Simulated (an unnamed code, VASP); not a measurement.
## TaHSeS: VASP beside the unnamed code

```xyz
4
Lattice="3.3748 0.0000 0.0000 -1.6874 2.9227 0.0000 0.0000 0.0000 18.7411" Properties=species:S:1:pos:R:3 pbc="T T T"
Ta    0.0000    0.0000    5.7283
S     0.0000    1.9485    7.2411
Se    0.0000    1.9485    4.0000
H     0.0000    3.8969    5.6299
```

Alike in both runs: functional PBE; dispersion D3(BJ); k mesh 9 × 9 × 1; occupations gaussian, width 0.1 eV; collinear spin.

The unnamed code relaxed the structure, and its values are those at the end. VASP's run is a single point on that final structure, the one shown.

|  | VASP | unnamed code |
| --- | --- | --- |
| version | VASP 6.6.1 | unnamed code |
| potentials or method | VASP PAW PBE potentials, release 64 (Ta_pv, S, Se, H) | scalar-relativistic, plane waves, PAW |
| plane-wave cutoff (eV) | 520 | 420 |
| valence electrons in the cell | 24 | 36 |

```tsv
	VASP	unnamed code	unnamed code less VASP
gap on the k mesh at the Fermi level (eV)	2.18	2.19	+0.003
least direct gap on the mesh (eV)	2.62	2.63	+0.007
rms of the force components (eV/Å)	0.530	0.521	-0.0087
net moment per atom (μB)	0.00	0.00	0.000
```

With one functional, cell and mesh, what is left measures potentials, basis and numerics. The two sets of potentials don't hold the same shells in valence. The unnamed code warned: «seeded_moment_not_kept».

Caveats: spin-orbit coupling is left out, which moves the levels of the heavy elements.

Cost of the runs:

- unnamed code: 52 s of wall time on 1 thread of an Intel Xeon 6975P-C (Granite Rapids), started by `dft run input.yaml --threads 1 --pin off --max-ram 3072MiB --backend cpu --events-out ev --progress --plain --runs-dir out`.

Each time is that of a single run on a host shared with other jobs, which can slow it. The unnamed code's time covers its whole relaxation, of 6 steps. The unnamed code was a development build. These times show the scale of the cost.
